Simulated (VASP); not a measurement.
# Be3NF3 (Pm-3m) in VASP: a series of runs

One crystal, Be3NF3, is run at these levels: PBE; tasks: single point, relaxation of cell and atoms.

Everything below comes from runs of VASP 6.6.1. Logs are shortened: lines on timing, memory, paths and dates and some standing lists are left out, and cuts for length are marked.

### Step 1. The crystal as given

The structure is cubic, space group Pm-3m (No. 221). Conventional cell: a = 3.676 Å, b = 3.676 Å, c = 3.676 Å, α = 90.00°, β = 90.00°, γ = 90.00°. Be (site symmetry 4/mmm) is surrounded by 2 N at 1.84 Å and 4 F at 1.84 Å. N (site symmetry m-3m) has 6 Be at 1.84 Å as nearest neighbours. F (site symmetry 4/mmm) is surrounded by 4 Be at 1.84 Å.

The cell comes from a database or a generator and needn't be the stable form of this composition.

### Step 2. Single point, PBE

INCAR

```
PREC     = Accurate       # precision mode
ENCUT    = 520            # plane-wave cutoff, eV
EDIFF    = 1E-6           # SCF threshold, eV
ISMEAR   = 0              # smearing method
SIGMA    = 0.1            # smearing width, eV
LREAL    = F              # projectors in reciprocal space
LASPH    = T              # aspherical terms in the spheres
NELM     = 100            # most SCF steps
ALGO     = Fast           # electronic algorithm
ISIF     = 2              # what is computed and relaxed
LWAVE    = F              # write WAVECAR
LCHARG   = F              # write CHGCAR
GGA      = PE             # functional
NBANDS   = 25             # bands
```

KPOINTS

```
regular mesh
0
Gamma
  6 6 6
```

POSCAR

```
Be3NF3
1.0
    3.6762979373      0.0000000000      0.0000000000
    0.0000000000      3.6762979373      0.0000000000
    0.0000000000      0.0000000000      3.6762979373
Be N F
3 1 3
Direct
    0.0000000000      0.5000000000      0.5000000000
    0.5000000000      0.0000000000      0.5000000000
    0.5000000000      0.5000000000      0.0000000000
    0.5000000000      0.5000000000      0.5000000000
    0.5000000000      0.0000000000      0.0000000000
    0.0000000000      0.5000000000      0.0000000000
    0.0000000000      0.0000000000      0.5000000000
```

Potentials or basis: VASP PAW PBE potentials, release 64 (Be, N, F).

Launch:

```
$ cat potpaw_PBE.64/Be/POTCAR potpaw_PBE.64/N/POTCAR potpaw_PBE.64/F/POTCAR > POTCAR
$ mpirun -np 1 vasp_std > vasp.out
```

OUTCAR:

```text
PREC = Accurate
   ENCUT = 520
   EDIFF = 1E-6
   ISMEAR = 0
   LREAL = F
   LASPH = T
   NELM = 100
   ISIF = 2
   GGA = PE

 ion  position               nearest neighbor table
   1  0.000  0.500  0.500-   4 1.84   6 1.84   7 1.84   6 1.84   7 1.84   4 1.84
   2  0.500  0.000  0.500-   4 1.84   5 1.84   7 1.84   5 1.84   4 1.84   7 1.84
   3  0.500  0.500  0.000-   4 1.84   5 1.84   6 1.84   4 1.84   5 1.84   6 1.84
   4  0.500  0.500  0.500-   1 1.84   2 1.84   3 1.84   3 1.84   2 1.84   1 1.84
   5  0.500  0.000  0.000-   2 1.84   3 1.84   2 1.84   3 1.84
   6  0.000  0.500  0.000-   1 1.84   3 1.84   1 1.84   3 1.84
   7  0.000  0.000  0.500-   1 1.84   2 1.84   1 1.84   2 1.84

  LATTYP: Found a simple cubic cell.
 ALAT       =     3.6762979373

  Lattice vectors:

 A1 = (   3.6762979373,   0.0000000000,   0.0000000000)
 A2 = (   0.0000000000,   3.6762979373,   0.0000000000)
 A3 = (   0.0000000000,   0.0000000000,   3.6762979373)

Analysis of symmetry for initial positions (statically):
=====================================================================
 Subroutine PRICEL returns:
 Original cell was already a primitive cell.

 Routine SETGRP: Setting up the symmetry group for a
 simple cubic supercell.

 Subroutine GETGRP returns: Found 48 space group operations
 (whereof 48 operations were pure point group operations)
 out of a pool of 48 trial point group operations.

The static configuration has the point symmetry O_h .

Analysis of symmetry for dynamics (positions and initial velocities):
=====================================================================
 Subroutine PRICEL returns:
 Original cell was already a primitive cell.

 Routine SETGRP: Setting up the symmetry group for a
 simple cubic supercell.

 Subroutine GETGRP returns: Found 48 space group operations
 (whereof 48 operations were pure point group operations)
 out of a pool of 48 trial point group operations.

The dynamic configuration has the point symmetry O_h .

 Subroutine INISYM returns: Found 48 space group operations
 (whereof 48 operations are pure point group operations),
 and found     1 'primitive' translations

----------------------------------------------------------------------------------------

                                     Primitive cell

  volume of cell :      49.6858

  direct lattice vectors                    reciprocal lattice vectors
     3.676297937  0.000000000  0.000000000     0.272012774  0.000000000  0.000000000
     0.000000000  3.676297937  0.000000000     0.000000000  0.272012774  0.000000000
     0.000000000  0.000000000  3.676297937     0.000000000  0.000000000  0.272012774

  length of vectors
     3.676297937  3.676297937  3.676297937     0.272012774  0.272012774  0.272012774

  position of ions in fractional coordinates (direct lattice)
     0.000000000  0.500000000  0.500000000
     0.500000000  0.000000000  0.500000000
     0.500000000  0.500000000  0.000000000
     0.500000000  0.500000000  0.500000000
     0.500000000  0.000000000  0.000000000
     0.000000000  0.500000000  0.000000000
     0.000000000  0.000000000  0.500000000

  ion indices of the primitive-cell ions
   primitive index   ion index
                 1           1
                 2           2
                 3           3
                 4           4
                 5           5
                 6           6
                 7           7

----------------------------------------------------------------------------------------

 KPOINTS: regular mesh

Automatic generation of k-mesh.
 Grid dimensions read from file:
 generate k-points for:    6    6    6

 Generating k-lattice:

  Cartesian coordinates                     Fractional coordinates (reciprocal lattice)
     0.045335462  0.000000000  0.000000000     0.166666667  0.000000000  0.000000000
     0.000000000  0.045335462  0.000000000     0.000000000  0.166666667  0.000000000
     0.000000000  0.000000000  0.045335462     0.000000000  0.000000000  0.166666667

  Length of vectors
     0.045335462  0.045335462  0.045335462

  Shift w.r.t. Gamma in fractional coordinates (k-lattice)
     0.000000000  0.000000000  0.000000000

 Subroutine IBZKPT returns following result:
 ===========================================

 Found     20 irreducible k-points:

 Following reciprocal coordinates:
            Coordinates               Weight
  0.000000  0.000000  0.000000      1.000000
  0.166667  0.000000  0.000000      6.000000
  0.333333  0.000000  0.000000      6.000000
  0.500000  0.000000  0.000000      3.000000
  0.166667  0.166667  0.000000     12.000000
  0.333333  0.166667  0.000000     24.000000
[... 12 lines left out ...]
  0.500000  0.500000  0.333333      6.000000
  0.500000  0.500000  0.500000      1.000000
   k-points           NKPTS =     20   k-points in BZ     NKDIM =     20   number of bands    NBANDS=     25
   number of dos      NEDOS =    301   number of ions     NIONS =      7
[... 81 lines left out ...]
      6      -3.5875      2.00000
[... 17 lines left out ...]
     24      18.4296      0.00000
     25      18.4296      0.00000

 k-point     2 :       0.1667    0.0000    0.0000
  band No.  band energies     occupation
      1     -20.1510      2.00000
      2     -18.9463      2.00000
      3     -18.8634      2.00000
      4      -7.9363      2.00000
      5      -3.4246      2.00000
      6      -3.4246      2.00000
[... 17 lines left out ...]
     24      18.4682      0.00000
     25      18.4717      0.00000

 k-point     3 :       0.3333    0.0000    0.0000
  band No.  band energies     occupation
      1     -19.9544      2.00000
      2     -19.1707      2.00000
      3     -18.8745      2.00000
      4      -8.2684      2.00000
      5      -2.9715      2.00000
      6      -2.9715      2.00000
[... 17 lines left out ...]
     24      18.2768      0.00000
     25      18.2774      0.00000

 k-point     4 :       0.5000    0.0000    0.0000
  band No.  band energies     occupation
      1     -19.7915      2.00000
      2     -19.3487      2.00000
      3     -18.8798      2.00000
      4      -8.4077      2.00000
      5      -2.3660      2.00000
      6      -2.3660      2.00000
[... 17 lines left out ...]
     24      17.0812      0.00000
     25      18.1718      0.00000

 k-point     5 :       0.1667    0.1667    0.0000
  band No.  band energies     occupation
      1     -20.0800      2.00000
      2     -18.9836      2.00000
      3     -18.9127      2.00000
      4      -8.0948      2.00000
      5      -3.2670      2.00000
      6      -3.1677      2.00000
[... 17 lines left out ...]
     24      17.8242      0.00000
     25      19.0821      0.00000

 k-point     6 :       0.3333    0.1667    0.0000
  band No.  band energies     occupation
      1     -19.8924      2.00000
      2     -19.1770      2.00000
      3     -18.9394      2.00000
      4      -8.3638      2.00000
      5      -2.8319      2.00000
      6      -2.8093      2.00000
[... 17 lines left out ...]
     24      17.8227      0.00000
     25      18.2613      0.00000
[... 281 lines left out ...]
 k-point    17 :       0.3333    0.3333    0.3333
  band No.  band energies     occupation
      1     -19.5710      2.00000
      2     -19.2285      2.00000
      3     -19.2285      2.00000
      4      -8.4847      2.00000
      5      -3.4036      2.00000
      6      -3.4036      2.00000
[... 17 lines left out ...]
     24      17.3813      0.00000
     25      17.6303      0.00000

 k-point    18 :       0.5000    0.3333    0.3333
  band No.  band energies     occupation
      1     -19.4584      2.00000
      2     -19.3393      2.00000
      3     -19.2302      2.00000
      4      -8.4664      2.00000
      5      -3.5668      2.00000
      6      -3.4353      2.00000
[... 17 lines left out ...]
     24      17.2705      0.00000
     25      17.3041      0.00000

 k-point    19 :       0.5000    0.5000    0.3333
  band No.  band energies     occupation
      1     -19.3471      2.00000
      2     -19.3394      2.00000
      3     -19.3394      2.00000
      4      -8.4109      2.00000
      5      -3.6028      2.00000
      6      -3.6028      2.00000
[... 17 lines left out ...]
     24      16.8715      0.00000
     25      16.9656      0.00000

 k-point    20 :       0.5000    0.5000    0.5000
  band No.  band energies     occupation
      1     -19.3399      2.00000
      2     -19.3399      2.00000
      3     -19.3399      2.00000
      4      -8.3016      2.00000
      5      -3.8097      2.00000
      6      -3.8097      2.00000
[... 17 lines left out ...]
     24      16.8292      0.00000
     25      16.8293      0.00000

------------------------ aborting loop because EDIFF is reached ----------------------------------------

  FORCE on cell =-STRESS in cart. coord.  units (eV):
  Direction    XX          YY          ZZ          XY          YZ          ZX
  --------------------------------------------------------------------------------------
  -------------------------------------------------------------------------------------
  Total        0.0757498      0.0757498      0.0757498     -0.0000000     -0.0000000     -0.0000000
  in kB        2.4426415      2.4426415      2.4426415     -0.0000000     -0.0000000     -0.0000000
  external PRESSURE =       2.4426415 kB  Pullay stress =       0.0000000 kB

 VOLUME and BASIS-vectors are now :
 -----------------------------------------------------------------------------
  energy-cutoff  :      520.00
  volume of cell :       49.69
      direct lattice vectors                 reciprocal lattice vectors
     3.676297937  0.000000000  0.000000000     0.272012774  0.000000000  0.000000000
     0.000000000  3.676297937  0.000000000     0.000000000  0.272012774  0.000000000
     0.000000000  0.000000000  3.676297937     0.000000000  0.000000000  0.272012774

 POSITION                                       TOTAL-FORCE (eV/Angst)
 -----------------------------------------------------------------------------------
      0.00000      1.83815      1.83815         0.000000      0.000000      0.000000
      1.83815      0.00000      1.83815         0.000000      0.000000      0.000000
      1.83815      1.83815      0.00000         0.000000      0.000000      0.000000
      1.83815      1.83815      1.83815         0.000000      0.000000      0.000000
      1.83815      0.00000      0.00000         0.000000      0.000000      0.000000
      0.00000      1.83815      0.00000         0.000000      0.000000      0.000000
      0.00000      0.00000      1.83815         0.000000      0.000000      0.000000
 -----------------------------------------------------------------------------------
    total drift:                                0.000000      0.000000     -0.000000

  FREE ENERGIE OF THE ION-ELECTRON SYSTEM (eV)
  ---------------------------------------------------
  free  energy   TOTEN  =       -39.4068238421 eV

  energy  without entropy=      -39.4068238421  energy(sigma->0) =      -39.40682384
```

It took 33 s on 1 thread of Intel Xeon Platinum 8488C (Sapphire Rapids), shared host; peak memory 0.15 GiB.

What came out:

* Free energy: -39.4068 eV
* Pressure: 0.2 GPa
* Band gap on the k mesh: 6.54 eV, direct

A k mesh can miss the band edges. As with any semilocal functional, this PBE gap is likely too small.

### Step 3. Relaxation of cell and atoms, PBE

This run uses another cell than the first one, of 6.29 Å³/atom, 0.886 times its volume.

INCAR

```
ALGO     = Fast           # electronic algorithm
EDIFF    = 1E-6           # SCF threshold, eV
EDIFFG   = -0.05          # ionic threshold
ENCUT    = 600            # plane-wave cutoff, eV
GGA      = PE             # functional
IBRION   = 2              # ionic algorithm
ISIF     = 3              # what is computed and relaxed
ISMEAR   = 0              # smearing method
LASPH    = True           # aspherical terms in the spheres
LCHARG   = False          # write CHGCAR
LREAL    = False          # projectors in reciprocal space
LWAVE    = False          # write WAVECAR
NELM     = 100            # most SCF steps
NSW      = 100            # ionic steps
PREC     = Accurate       # precision mode
SIGMA    = 0.1            # smearing width, eV
```

KPOINTS

```
k-points
0
Gamma
  6 6 6
```

Changes to POSCAR since step 2:

```diff
@@ -2,5 +2,5 @@
 1.0
-    3.6762979373      0.0000000000      0.0000000000
-    0.0000000000      3.6762979373      0.0000000000
-    0.0000000000      0.0000000000      3.6762979373
+    3.5312962406      0.0000000000      0.0000000000
+    0.0000000000      3.5312962406      0.0000000000
+    0.0000000000      0.0000000000      3.5312962406
 Be N F
```

Potentials or basis: VASP PAW PBE potentials, release 64 (Be, N, F).

Launch:

```
$ cat potpaw_PBE.64/Be/POTCAR potpaw_PBE.64/N/POTCAR potpaw_PBE.64/F/POTCAR > POTCAR
$ mpirun -np 1 vasp_std > vasp.out
```

It took 44 s on 1 thread of Intel Xeon Platinum 8488C (Sapphire Rapids), shared host; peak memory 0.16 GiB.

The run converged. Its results:

| Item | Value |
| --- | --- |
| Free energy | -39.3966 eV |
| Relaxed volume | 7.10 Å³/atom |
| Relaxed cell | a = 3.677 Å, b = 3.677 Å, c = 3.677 Å, α = 90.00°, β = 90.00°, γ = 90.00° |
| Space group after relaxing (to 0.05 Å) | Pm-3m (No. 221) |
| Energy gained by relaxing | 62.5 meV/atom |
| Ionic steps | 3 |
| Pressure after relaxing | 0.1 GPa |
| Band gap on the k mesh | 6.53 eV, direct |

The path:
```
step  energy change (eV)  largest force (eV/Å)  pressure (GPa)  volume (Å³)
   1              0.0000                0.0000           27.02        44.04
   2             -0.4176                0.0000           -4.59        51.15
   3             -0.4376                0.0000            0.11        49.73
```

Final structure:
```cif
data_structure
_symmetry_space_group_name_H-M 'P 1'
_symmetry_Int_Tables_number 1
_cell_length_a 3.6773
_cell_length_b 3.6773
_cell_length_c 3.6773
_cell_angle_alpha 90.000
_cell_angle_beta 90.000
_cell_angle_gamma 90.000
_cell_volume 49.73
loop_
_atom_site_label
_atom_site_type_symbol
_atom_site_fract_x
_atom_site_fract_y
_atom_site_fract_z
_atom_site_occupancy
Be1 Be 0.00000 0.50000 0.50000 1
Be2 Be 0.50000 0.00000 0.50000 1
Be3 Be 0.50000 0.50000 0.00000 1
N1 N 0.50000 0.50000 0.50000 1
F1 F 0.50000 0.00000 0.00000 1
F2 F 0.00000 0.50000 0.00000 1
F3 F 0.00000 0.00000 0.50000 1
```

Levels at points of the mesh, in eV from the valence-band top:
```
           k point  band 12  band 13  band 14  band 15  band 16  band 17  band 18  band 19  band 20
(0.00, 0.00, 0.00)    -3.84    -3.84    -0.96    -0.96    -0.96     6.68     8.43     8.43    13.06
(0.50, 0.00, 0.00)    -4.03    -4.03    -2.15    -1.61    -1.61     9.39    10.06    10.71    11.47
(0.50, 0.50, 0.00)    -4.57    -3.41    -2.55    -0.82    -0.82     7.56    10.24    10.24    11.50
(0.50, 0.50, 0.50)    -3.36    -3.36     0.00     0.00     0.00     6.53     6.53     6.53    10.74
```

Caveat: the relaxation stopped at a loose force limit of 0.05 eV/Å, so its end isn't a converged minimum.

### Step 4. Single point, PBE

This run uses another cell than the first one, of 7.11 Å³/atom, 1.002 times its volume.

INCAR

```
PREC = Accurate ; ENCUT = 520
EDIFF = 1E-7 ; ISMEAR = 0
SIGMA = 0.01 ; LREAL = F
LASPH = T ; NELM = 100
ALGO = Normal ; ISIF = 2
LWAVE = F ; LCHARG = F
GGA = PE ; NBANDS = 25
```

KPOINTS

```
Automatic mesh
0
Gamma
  6 6 6
```

Changes to POSCAR since step 3:

```diff
@@ -2,5 +2,5 @@
 1.0
-    3.5312962406      0.0000000000      0.0000000000
-    0.0000000000      3.5312962406      0.0000000000
-    0.0000000000      0.0000000000      3.5312962406
+    3.6787597217      0.0000000000      0.0000000000
+    0.0000000000      3.6787597217      0.0000000000
+    0.0000000000      0.0000000000      3.6787597217
 Be N F
```

Launch:

```
$ cat potpaw_PBE.64/Be/POTCAR potpaw_PBE.64/N/POTCAR potpaw_PBE.64/F/POTCAR > POTCAR
$ mpirun -np 1 vasp_std > vasp.out
```

Run time: 26 s. Hardware: 1 thread of Intel Xeon Platinum 8488C (Sapphire Rapids), shared host; peak memory 0.16 GiB.

The run converged. Its results:

| Item | Value |
| --- | --- |
| Free energy | -39.4071 eV |
| Pressure | -0.1 GPa |
| Band gap on the k mesh | 6.53 eV, direct |

Levels at points of the mesh, in eV from the valence-band top:
| k point | band 13 | band 14 | band 15 | band 16 | band 17 | band 18 | band 19 | band 20 |
| --- | --- | --- | --- | --- | --- | --- | --- | --- |
| (0.00, 0.00, 0.00) | -3.84 | -0.96 | -0.96 | -0.96 | 6.67 | 8.42 | 8.42 | 13.05 |
| (0.50, 0.00, 0.00) | -4.03 | -2.15 | -1.61 | -1.61 | 9.38 | 10.04 | 10.70 | 11.46 |
| (0.50, 0.50, 0.00) | -3.41 | -2.54 | -0.82 | -0.82 | 7.55 | 10.23 | 10.23 | 11.48 |
| (0.50, 0.50, 0.50) | -3.36 | 0.00 | 0.00 | 0.00 | 6.53 | 6.53 | 6.53 | 10.73 |

A k mesh can miss the band edges. As with any semilocal functional, this PBE gap is likely too small.

### Step 5. Overview

| task | cell | cutoff (eV) | smearing | gap on the mesh (eV) | pressure (GPa) |
| --- | --- | --- | --- | --- | --- |
| single point | Pm-3m, 7.1 Å³/atom | 520 | gaussian 0.1 eV | 6.54 | 0.2 |
| relaxation of cell and atoms | relaxed | 600 | gaussian 0.1 eV | 6.53 | 0.1 |
| single point | Pm-3m, 7.11 Å³/atom | 520 | gaussian 0.01 eV | 6.53 | -0.1 |

Alike in all rows: level PBE; potentials or basis VASP PAW PBE potentials, release 64 (Be, N, F); no spin polarisation; k mesh 6 × 6 × 6.

Caveats: the relaxation stopped at a loose force limit of 0.05 eV/Å, so its end isn't a converged minimum (some runs).

Total energies depend on the potentials used, so only differences within one code and one set of settings carry meaning.
